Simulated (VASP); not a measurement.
Band gaps of BeSe (zinc blende) from VASP (PAW), without and with spin-orbit coupling. Semilocal levels are at their own relaxed cell, hybrids and mBJ at PBE's; 0.00 means no gap at that level.

The cell of the LDA run:

```cif
data_BeSe
_chemical_formula_sum 'Be1 Se1'
_space_group_name_H-M_alt 'P 1'
_space_group_IT_number 1
_cell_length_a 3.59710
_cell_length_b 3.59710
_cell_length_c 3.59710
_cell_angle_alpha 60.000
_cell_angle_beta 60.000
_cell_angle_gamma 60.000
loop_
_space_group_symop_operation_xyz
  'x, y, z'
loop_
_atom_site_label
_atom_site_type_symbol
_atom_site_fract_x
_atom_site_fract_y
_atom_site_fract_z
_atom_site_occupancy
Be1 Be 0.00000 0.00000 0.00000 1
Se1 Se 0.25000 0.25000 0.25000 1
```

| level | gap without SOC (eV) | gap with SOC (eV) | shift (eV) |
|---|---|---|---|
| LDA | 2.40 | ___ | ___ |
| PBE | 2.67 | ___ | ___ |
| PBEsol | 2.46 | 2.31 | -0.15 |

Problem. Fill in the missing entries.

Solution. 
- PBE, gap with SOC (eV): 2.53
- PBE, shift (eV): -0.14
- LDA, gap with SOC (eV): 2.25
- LDA, shift (eV): -0.15

Only levels that ran to the end are used. Left out are those held back, those with too coarse a band path, GW runs whose mesh misses a band edge, hybrids' fits of cells that aren't cubic and levels without matching references; a question may draw on a part of the rest.

The compound is BeSe in the zinc blende structure.
